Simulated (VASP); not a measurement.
# Zr2Ta3O2 (P-3m1) in VASP: further runs

Zr2Ta3O2 is run at these levels: PBE; tasks: single point.

Program: VASP 6.6.1. These are calculated values, not measurements. Logs are shortened: lines on timing, memory, paths and dates and some standing lists are left out, and cuts for length are marked.

### Step 1. The cell of the first run

It takes space group P-3m1 (No. 164, trigonal). Conventional cell: a = 3.076 Å, b = 3.076 Å, c = 13.211 Å, α = 90.00°, β = 90.00°, γ = 120.00°. Within 3.2 Å of Zr (site symmetry 3m) lie 3 O at 2.33 Å and 9 Zr at 3.08 to 3.11 Å. Ta (site symmetry 3m) has 3 O at 2.26 Å and 9 Ta at 3.01 to 3.08 Å within 3.1 Å. Ta (site symmetry -3m) has 12 Ta at 3.01 to 3.08 Å and 2 O at 3.82 Å within 4.0 Å. O (site symmetry 3m) has 3 Ta at 2.26 Å and 3 Zr at 2.33 Å and 6 O at 3.08 Å within 3.1 Å.

### Step 2. Single point, PBE

Contents of INCAR:

```
SYSTEM = Zr2Ta3O2
  ALGO = Normal
  EDIFF = 1E-6
  ENCUT = 600
  GGA = PE
  GGA_COMPAT = .FALSE.
  ISIF = 2
  ISMEAR = 0
  LASPH = .TRUE.
  LCHARG = .FALSE.
  LREAL = .FALSE.
  LWAVE = .FALSE.
  NBANDS = 44
  NELM = 120
  PREC = Accurate
  SIGMA = 0.1
```

Contents of KPOINTS:

```
k-points
0
G
  12 12 4
  0 0 0
```

Contents of POSCAR:

```
Zr2Ta3O2
1.0
    3.0757920767      0.0000000000      0.0000000000
   -1.5378960383      2.6637140752      0.0000000000
    0.0000000000      0.0000000000     13.2111999375
Zr Ta O
2 3 2
Direct
    0.6666666667      0.3333333333      0.4034515984
    0.3333333333      0.6666666667      0.5965484016
    0.3333333333      0.6666666667      0.1836604951
    0.6666666667      0.3333333333      0.8163395049
    0.0000000000      0.0000000000      0.0000000000
    0.0000000000      0.0000000000      0.2893937536
    0.0000000000      0.0000000000      0.7106062464
```

Potentials or basis: VASP PAW PBE potentials, release 64 (Zr_sv, Ta_pv, O).

Command:

```sh
$ cat potpaw_PBE.64/Zr_sv/POTCAR potpaw_PBE.64/Ta_pv/POTCAR potpaw_PBE.64/O/POTCAR > POTCAR
$ mpirun -np 1 vasp_std > vasp.out
```

OUTCAR:

```text
SYSTEM = Zr2Ta3O2
   EDIFF = 1E-6
   ENCUT = 600
   GGA = PE
   ISIF = 2
   ISMEAR = 0
   LASPH = .TRUE.
   LREAL = .FALSE.
   NELM = 120
   PREC = Accurate

 ion  position               nearest neighbor table
   1  0.667  0.333  0.403-   6 2.33   6 2.33   6 2.33   2 3.11   2 3.11   2 3.11   3 3.40   3 3.40
                             3 3.40
   2  0.333  0.667  0.597-   7 2.33   7 2.33   7 2.33   1 3.11   1 3.11   1 3.11   4 3.40   4 3.40
                             4 3.40
   3  0.333  0.667  0.184-   6 2.26   6 2.26   6 2.26   5 3.01   5 3.01   5 3.01   1 3.40   1 3.40
                             1 3.40
   4  0.667  0.333  0.816-   7 2.26   7 2.26   7 2.26   5 3.01   5 3.01   5 3.01   2 3.40   2 3.40
                             2 3.40
   5  0.000  0.000  0.000-   3 3.01   4 3.01   3 3.01   4 3.01   4 3.01   3 3.01
   6  0.000  0.000  0.289-   3 2.26   3 2.26   3 2.26   1 2.33   1 2.33   1 2.33
   7  0.000  0.000  0.711-   4 2.26   4 2.26   4 2.26   2 2.33   2 2.33   2 2.33

  LATTYP: Found a hexagonal cell.
 ALAT       =     3.0757920767
 C/A-ratio  =     4.2952187950

  Lattice vectors:

 A1 = (   3.0757920767,   0.0000000000,   0.0000000000)
 A2 = (  -1.5378960383,   2.6637140752,   0.0000000000)
 A3 = (   0.0000000000,   0.0000000000,  13.2111999375)

Analysis of symmetry for initial positions (statically):
=====================================================================
 Subroutine PRICEL returns:
 Original cell was already a primitive cell.

 Routine SETGRP: Setting up the symmetry group for a
 hexagonal supercell.

 Subroutine GETGRP returns: Found 12 space group operations
 (whereof 12 operations were pure point group operations)
 out of a pool of 24 trial point group operations.

The static configuration has the point symmetry D_3d.

Analysis of symmetry for dynamics (positions and initial velocities):
=====================================================================
 Subroutine PRICEL returns:
 Original cell was already a primitive cell.

 Routine SETGRP: Setting up the symmetry group for a
 hexagonal supercell.

 Subroutine GETGRP returns: Found 12 space group operations
 (whereof 12 operations were pure point group operations)
 out of a pool of 24 trial point group operations.

The dynamic configuration has the point symmetry D_3d.

 Subroutine INISYM returns: Found 12 space group operations
 (whereof 12 operations are pure point group operations),
 and found     1 'primitive' translations

----------------------------------------------------------------------------------------

                                     Primitive cell

  volume of cell :     108.2398

  direct lattice vectors                    reciprocal lattice vectors
     3.075792077  0.000000000  0.000000000     0.325119506  0.187707834  0.000000000
    -1.537896038  2.663714075  0.000000000     0.000000000  0.375415668  0.000000000
     0.000000000  0.000000000 13.211199937     0.000000000  0.000000000  0.075693351

  length of vectors
     3.075792077  3.075792077 13.211199937     0.375415668  0.375415668  0.075693351

  position of ions in fractional coordinates (direct lattice)
     0.666666667  0.333333333  0.403451598
     0.333333333  0.666666667  0.596548402
     0.333333333  0.666666667  0.183660495
     0.666666667  0.333333333  0.816339505
     0.000000000  0.000000000  0.000000000
     0.000000000  0.000000000  0.289393754
     0.000000000  0.000000000  0.710606246

  ion indices of the primitive-cell ions
   primitive index   ion index
                 1           1
                 2           2
                 3           3
                 4           4
                 5           5
                 6           6
                 7           7

----------------------------------------------------------------------------------------

 KPOINTS: k-points

Automatic generation of k-mesh.
 Grid dimensions read from file:
 generate k-points for:   12   12    4

 Generating k-lattice:

  Cartesian coordinates                     Fractional coordinates (reciprocal lattice)
     0.027093292  0.015642320  0.000000000     0.083333333  0.000000000  0.000000000
     0.000000000  0.031284639  0.000000000     0.000000000  0.083333333  0.000000000
     0.000000000  0.000000000  0.018923338     0.000000000  0.000000000  0.250000000

  Length of vectors
     0.031284639  0.031284639  0.018923338

  Shift w.r.t. Gamma in fractional coordinates (k-lattice)
     0.000000000  0.000000000  0.000000000

 Subroutine IBZKPT returns following result:
 ===========================================

 Found     69 irreducible k-points:

 Following reciprocal coordinates:
            Coordinates               Weight
  0.000000  0.000000  0.000000      1.000000
  0.083333 -0.000000  0.000000      6.000000
  0.166667 -0.000000  0.000000      6.000000
  0.250000 -0.000000  0.000000      6.000000
  0.333333 -0.000000  0.000000      6.000000
  0.416667 -0.000000  0.000000      6.000000
[... 16 lines left out ...]
  0.166667 -0.000000  0.250000      6.000000
  0.000000  0.166667  0.250000      6.000000
 [... further k-points ...]
   k-points           NKPTS =     69   k-points in BZ     NKDIM =     69   number of bands    NBANDS=     44
   number of dos      NEDOS =    301   number of ions     NIONS =      7
   total plane-waves  NPLWV =  84672
   dimension x,y,z NGX =    28 NGY =   28 NGZ =  108
   dimension x,y,z NGXF=    56 NGYF=   56 NGZF=  216
   ions per type =               2   3   2
   NGX,Y,Z   is equivalent  to a cutoff of  15.13, 15.13, 13.59 a.u.
   NGXF,Y,Z  is equivalent  to a cutoff of  30.27, 30.27, 27.18 a.u.
 SYSTEM =  Zr2Ta3O2
   PREC   = accura    normal or accurate (medium, high low for compatibility)
   ISTART =      0    job   : 0-new  1-cont  2-samecut
   ICHARG =      2    charge: 1-file 2-atom 10-const
   ISPIN  =      1    spin polarized calculation?
   LNONCOLLINEAR =      F non collinear calculations
   LSORBIT =      F    spin-orbit coupling
   LASPH  =      T    aspherical Exc in radial PAW
   ENCUT  =  600.0 eV  44.10 Ry    6.64 a.u.   6.14  6.14 26.39*2*pi/ulx,y,z
   NELM   =    120;   NELMIN=  2; NELMDL= -5     # of ELM steps
   EDIFF  = 0.1E-05   stopping-criterion for ELM
   LREAL  =      F    real-space projection
   EDIFFG = 0.1E-04   stopping-criterion for IOM
   NSW    =      0    number of steps for IOM
   IBRION =     -1    ionic relax: 0-MD 1-quasi-New 2-CG
   NFREE  =      0    steps in history (QN), initial steepest desc. (CG)
   ISIF   =      2    stress and relaxation
   ISYM   =      2    0-nonsym 1-usesym 2-fastsym
   POTIM  = 0.5000    time-step for ionic-motion
   TEBEG  =    0.0;   TEEND  =   0.0 temperature during run
   PSTRESS=    0.0 pullay stress
   NELECT =      69.0000    total number of electrons
   NUPDOWN=      -1.0000    fix difference up-down
   EMIN   =  10.00;   EMAX   =-10.00  energy-range for DOS
   EFERMI =   0.00;   METHOD = LEGACY
   ISMEAR =     0;   SIGMA  =   0.10  broadening in eV -4-tet -1-fermi 0-gaus
   EFERMI_NEDOS =   21; number of points for ismear=-14 and -15
   IALGO  =     38    algorithm
   IMIX   =      4    mixing-type and parameters
     AMIX     =   0.40;   BMIX     =  1.00
     AMIX_MAG =   1.60;   BMIX_MAG =  1.00
  volume/ion in A,a.u.               =      15.46       104.35
  Fermi-wavevector in a.u.,A,eV,Ry     =   1.408950  2.662529 27.009471  1.985140
  Thomas-Fermi vector in A             =   2.531056
   LORBIT       =      0    0 simple, 1 ext, 2 COOP (PROOUT), +10 PAW based schemes
   GGA     = PE    functional components
   LHFCALC =     F    Hartree Fock is set to
   AEXX    =    0.0000 exact exchange contribution
   IVDW    =     0    specifies the selected vdW correction
   LEPSILON=     F    determine dielectric tensor
   LRPA    =     F    only Hartree local field effects (RPA)
 non-spin polarized calculation
 Gauss-broadening in eV      SIGMA  =   0.10
  energy-cutoff  :      600.00
  volume of cell :      108.24
 maximum number of plane-waves:      3654
 NGX is ok and might be reduce to    28
   NGX = 13   NGY = 13   NGZ = 53

 number of electron      69.0000007 magnetization

 Free energy of the ion-electron system (eV)
  ---------------------------------------------------
  ext. energy  EPLUGINS =         0.00000000
  ---------------------------------------------------
  free energy    TOTEN  =       -69.80907283 eV

  energy without entropy =      -69.77848171  energy(sigma->0) =      -69.79377727

 E-fermi :   8.2076     XC(G=0): -12.2512

 val. band max:        8.2071771145   @ k =   0.3333   0.1667   0.0000
 cond. band min:       8.2105016659   @ k =   0.3333   0.2500   0.2500
 fundamental gap:      0.0033245514
 Fermi energy:         8.2076164587

 k-point     1 :       0.0000    0.0000    0.0000
  band No.  band energies     occupation
      1     -40.7918      2.00000
      2     -40.6960      2.00000
      3     -27.0549      2.00000
      4     -26.9591      2.00000
      5     -26.5629      2.00000
      6     -26.5629      2.00000
[... 36 lines left out ...]
     43       9.8045      0.00000
     44      10.6260      0.00000

 k-point     2 :       0.0833   -0.0000    0.0000
  band No.  band energies     occupation
      1     -40.7799      2.00000
      2     -40.6869      2.00000
      3     -27.0420      2.00000
      4     -26.9535      2.00000
      5     -26.6083      2.00000
      6     -26.6051      2.00000
[... 36 lines left out ...]
     43       9.8373      0.00000
     44      10.3554      0.00000

 k-point     3 :       0.1667   -0.0000    0.0000
  band No.  band energies     occupation
      1     -40.7471      2.00000
      2     -40.6623      2.00000
      3     -27.0062      2.00000
      4     -26.9392      2.00000
      5     -26.7340      2.00000
      6     -26.7189      2.00000
[... 36 lines left out ...]
     43      10.0587      0.00000
     44      10.1980      0.00000

 k-point     4 :       0.2500   -0.0000    0.0000
  band No.  band energies     occupation
      1     -40.7011      2.00000
      2     -40.6293      2.00000
      3     -26.9583      2.00000
      4     -26.9301      2.00000
      5     -26.8965      2.00000
      6     -26.8610      2.00000
[... 882 lines left out ...]
     43       9.9230      0.00000
     44      10.1446      0.00000

 k-point    23 :       0.1667   -0.0000    0.2500
  band No.  band energies     occupation
      1     -40.7471      2.00000
      2     -40.6623      2.00000
      3     -27.0063      2.00000
      4     -26.9391      2.00000
      5     -26.7340      2.00000
      6     -26.7189      2.00000
[... 36 lines left out ...]
     43      10.1422      0.00000
     44      10.2609      0.00000

 k-point    24 :       0.0000    0.1667    0.2500
  band No.  band energies     occupation
      1     -40.7471      2.00000
      2     -40.6623      2.00000
      3     -27.0063      2.00000
      4     -26.9391      2.00000
      5     -26.7340      2.00000
      6     -26.7189      2.00000
[... 36 lines left out ...]
     43      10.0850      0.00000
     44      10.2888      0.00000

 [... further k-points ...]

------------------------ aborting loop because EDIFF is reached ----------------------------------------

  FORCE on cell =-STRESS in cart. coord.  units (eV):
  Direction    XX          YY          ZZ          XY          YZ          ZX
  --------------------------------------------------------------------------------------
  -------------------------------------------------------------------------------------
  Total        0.0647297      0.0647297      0.0866081      0.0000000      0.0000000      0.0000000
  in kB        0.9581366      0.9581366      1.2819829      0.0000000      0.0000000      0.0000000
  external PRESSURE =       1.0660854 kB  Pullay stress =       0.0000000 kB

 VOLUME and BASIS-vectors are now :
 -----------------------------------------------------------------------------
  energy-cutoff  :      600.00
  volume of cell :      108.24
      direct lattice vectors                 reciprocal lattice vectors
     3.075792077  0.000000000  0.000000000     0.325119506  0.187707834  0.000000000
    -1.537896038  2.663714075  0.000000000     0.000000000  0.375415668  0.000000000
     0.000000000  0.000000000 13.211199937     0.000000000  0.000000000  0.075693351

 POSITION                                       TOTAL-FORCE (eV/Angst)
 -----------------------------------------------------------------------------------
      1.53790      0.88790      5.33008        -0.000000      0.000000      0.023612
     -0.00000      1.77581      7.88112         0.000000     -0.000000     -0.023612
     -0.00000      1.77581      2.42638        -0.000000     -0.000000     -0.042330
      1.53790      0.88790     10.78482        -0.000000      0.000000      0.042330
      0.00000      0.00000      0.00000        -0.000000      0.000000      0.000000
      0.00000      0.00000      3.82324        -0.000000     -0.000000      0.014477
      0.00000      0.00000      9.38796        -0.000000      0.000000     -0.014477
 -----------------------------------------------------------------------------------
    total drift:                                0.000000     -0.000000      0.000000

  FREE ENERGIE OF THE ION-ELECTRON SYSTEM (eV)
  ---------------------------------------------------
  free  energy   TOTEN  =       -69.8090728281 eV

  energy  without entropy=      -69.7784817064  energy(sigma->0) =      -69.79377727
```

It took 12 min on 1 thread of Oxide Virtual Turin-like, shared host; peak memory 0.47 GiB.

What came out:

```yaml
Free_energy: -69.8091 eV
Pressure: 0.1 GPa
Largest_force: 0.042 eV/Å
Band_gap_on_the_k_mesh: zero (an odd number of electrons rules out a gap without spin polarisation)
```

Forces in eV/Å, atoms in the order of the input:
```
Zr   0.000  0.000  0.024
Zr   0.000  0.000 -0.024
Ta   0.000  0.000 -0.042
Ta   0.000  0.000  0.042
Ta   0.000  0.000  0.000
O    0.000  0.000  0.014
O    0.000  0.000 -0.014
```

Caveat: spin-orbit coupling is left out, which moves the levels of the heavy elements.

### Step 3. Single point, PBE, collinear spin

Contents of INCAR:

```
  PREC = Accurate
  ENCUT = 600
  EDIFF = 1E-6
  ISMEAR = 0
  SIGMA = 0.1
  LREAL = F
  LASPH = T
  NELM = 200
  ALGO = Normal
  ISIF = 2
  LWAVE = F
  LCHARG = F
  ISPIN = 2
  MAGMOM = 0 0 1 1 1 0 0
  LORBIT = 11
  LMAXMIX = 4
  GGA = PE
  NBANDS = 48
  GGA_COMPAT = F
```

Contents of KPOINTS:

```
regular mesh
0
Gamma
  6 6 2
```

Contents of POSCAR:

```
Zr2Ta3O2
1.0
    3.0789728314      0.0000000000      0.0000000000
   -1.5394864157      2.6664686895      0.0000000000
    0.0000000000      0.0000000000     13.2063497390
Zr Ta O
2 3 2
Direct
    0.6666666667      0.3333333333      0.4030806264
    0.3333333333      0.6666666667      0.5969193736
    0.3333333333      0.6666666667      0.1828209122
    0.6666666667      0.3333333333      0.8171790878
    0.0000000000      0.0000000000      0.0000000000
    0.0000000000      0.0000000000      0.2887335321
    0.0000000000      0.0000000000      0.7112664679
```

Potentials or basis: VASP PAW PBE potentials, release 64 (Zr_sv, Ta_pv, O).

Command:

```sh
$ cat potpaw_PBE.64/Zr_sv/POTCAR potpaw_PBE.64/Ta_pv/POTCAR potpaw_PBE.64/O/POTCAR > POTCAR
$ mpirun -np 1 vasp_std > vasp.out
```

Wall time 7.5 min (1 thread of Oxide Virtual Turin-like, shared host); peak memory 0.38 GiB.

It converged, with:

```
Free energy                                           : -69.8204 eV
Pressure                                              : -0.2 GPa
Largest force                                         : 0.023 eV/Å
Net moment                                            : 0.00 μB per cell
Valence electrons inside the program's atomic spheres : Zr 9.88; Ta 8.75, 8.72 (each value once); O 5.02
```

Forces in eV/Å, atoms in the order of the input:
```
Zr   0.000  0.000  0.019
Zr   0.000  0.000 -0.019
Ta   0.000  0.000  0.000
Ta   0.000  0.000  0.000
Ta   0.000  0.000  0.000
O    0.000  0.000  0.023
O    0.000  0.000 -0.023
```

Stress tensor (GPa, compression positive):
```
-0.29  0.00  0.00
 0.00 -0.29  0.00
 0.00  0.00 -0.04
```

Levels at points of the mesh, in eV from the Fermi level:
Spin up:
| k point | band 31 | band 32 | band 33 | band 34 | band 35 | band 36 | band 37 | band 38 |
| --- | --- | --- | --- | --- | --- | --- | --- | --- |
| (0.00, 0.00, 0.00) | -0.64 | -0.33 | -0.08 | -0.08 | 0.13 | 0.13 | 0.31 | 0.31 |
| (0.50, 0.00, 0.00) | -1.53 | -0.95 | -0.81 | -0.22 | 0.13 | 0.43 | 0.57 | 1.89 |
| (0.00, 0.00, 0.50) | -0.95 | -0.13 | -0.13 | 0.08 | 0.21 | 0.21 | 0.28 | 0.33 |
| (0.50, 0.00, 0.50) | -1.45 | -1.10 | -0.86 | -0.49 | 0.30 | 0.43 | 0.54 | 2.18 |
Spin down:
```
           k point  band 30  band 31  band 32  band 33  band 34  band 35  band 36  band 37  band 38  band 39
(0.00, 0.00, 0.00)    -1.68    -0.64    -0.33    -0.08    -0.08     0.13     0.13     0.31     0.31     0.44
(0.50, 0.00, 0.00)    -1.92    -1.53    -0.95    -0.81    -0.22     0.13     0.43     0.57     1.89     2.71
(0.00, 0.00, 0.50)    -1.58    -0.95    -0.13    -0.13     0.08     0.21     0.21     0.28     0.33     0.33
(0.50, 0.00, 0.50)    -1.57    -1.45    -1.10    -0.86    -0.50     0.30     0.43     0.54     2.17     2.38
```

Caveat: the k points lie up to 0.39 Å⁻¹ apart; spin-orbit coupling is left out, which moves the levels of the heavy elements.

The gap in the log of VASP goes by the Fermi energy; the results here count the filled bands.